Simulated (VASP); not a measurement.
These are PBEsol GGA, VASP's PBE PAW potentials (set 64) (plane waves; VASP) values and carry that method's errors.

The input files of a VASP run:

File POSCAR:
```
Ca
1
    0.0000000000     2.8162940000     2.8162940000
    2.8162940000     0.0000000000     2.8162940000
    2.8162940000     2.8162940000     0.0000000000
Ca
1
Direct
  0.0000000000   0.0000000000   0.0000000000
```

File KPOINTS:
```
Automatic mesh
0
Gamma
6 6 6
0.5 0.5 0.5
```

**INCAR**
```
SYSTEM = Ca
PREC = Accurate
ENCUT = 240
EDIFF = 1E-6
NELM = 100
ALGO = Normal
LREAL = .FALSE.
LASPH = .TRUE.
ISMEAR = -1
SIGMA = 0.136
GGA = PS
LWAVE = .FALSE.
LCHARG = .FALSE.
ISIF = 2
```

POTCAR, in this order: Ca_sv (PBE.64 set). Program: vasp_std.

At this cut-off the stress carries a Pulay error, which pulls relaxed volumes low. Gaps are read on the run's mesh, which can miss a band edge.

Question: Estimate the energy per atom (σ→0), pressure, band gap (on the k-mesh).

Answer: 
```
Item                                                        Result
------------------------  ----------------------------------------
energy per atom (σ→0)                               -2.135 eV/atom
band gap (on the k-mesh)  none (metal, semimetal or under 0.01 eV)
pressure                                                 -2.00 GPa
```

**OSZICAR**
```
...
DAV:   5    -0.217175568980E+01   -0.15901E-03   -0.15897E-03   872   0.116E-01    0.230E+00
DAV:   6    -0.216485254755E+01    0.69031E-02   -0.78520E-03   640   0.102E+00    0.135E+00
DAV:   7    -0.217317337368E+01   -0.83208E-02   -0.97774E-03   574   0.105E+00    0.657E-02
DAV:   8    -0.217301184913E+01    0.16152E-03   -0.13445E-03   586   0.370E-01    0.371E-02
DAV:   9    -0.217306346821E+01   -0.51619E-04   -0.13023E-04   822   0.672E-02    0.103E-02
DAV:  10    -0.217306445711E+01   -0.98890E-06   -0.20767E-05   734   0.511E-02    0.980E-03
DAV:  11    -0.217306416594E+01    0.29117E-06   -0.36782E-06   648   0.219E-02
   1 F= -.21730642E+01 E0= -.21353936E+01  d E =-.753411E-01
```

The structure is fcc Ca from a computed database's entry, with the cell scaled from the database's size, so the negative pressure reflects a stretched cell; how it stands against other phases isn't given here. The cell was not relaxed at this level. The k-mesh is coarse (spacing up to 0.32 per Å, 2π included), so the numbers may not be converged in it. The run is one of a series of settings (ENCUT = 240, KPOINTS 6×6×6 Γ-centred mesh shifted by (0.5, 0.5, 0.5) against the base run), some of them coarse on purpose.
